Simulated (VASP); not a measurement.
# HgO (space group Pnma): computed properties

Calculation: PBEsol GGA, VASP's PBE PAW potentials (set 64) (plane waves; VASP).

| Property | Result |
|---|---|
| space group | Pnma (62) |
| cell | a = 6.671 Å, b = 5.484 Å, c = 3.570 Å, α = β = γ = 90.00° |
| volume per atom | 16.32 Å³/atom |
| band gap (over mesh and band path) | 1.10 eV |
| smallest direct gap (over mesh and band path) | 1.48 eV |
| band-edge character | indirect, Y-T at 0.33 to Γ-Z at 0.17 |
| density | 11.02 g/cm³ |
| optical Γ-point spectrum | 35, 41, 55, 59, 59, 65, 73, 109, 114, 136, 140, 142, 243, 342, 383, 469, 473, 539, 549, 564, 574 cm⁻¹ |

Space group Pnma (No. 62); a = 6.6714 Å, b = 5.4837 Å, c = 3.5696 Å, α = 90.00°, β = 90.00°, γ = 90.00°

```
atom  site  symmetry       x       y       z
----  ----  --------  ------  ------  ------
Hg      4c       .m.  0.3847  0.2500  0.2540
O       4c       .m.  0.1367  0.2500  0.9144
```

Without a dispersion term in the relaxation, distances and binding between the weakly bound layers, chains or molecules are unreliable, and so is what depends on them. Unless said otherwise, spin-orbit coupling is left out, though it shifts the bands of the heavy elements here.

The structure comes from a computed database's HgO entry (Pnma); how it stands against other phases isn't given here. It was relaxed first. Symmetry was kept, so distortions that lower it aren't found.
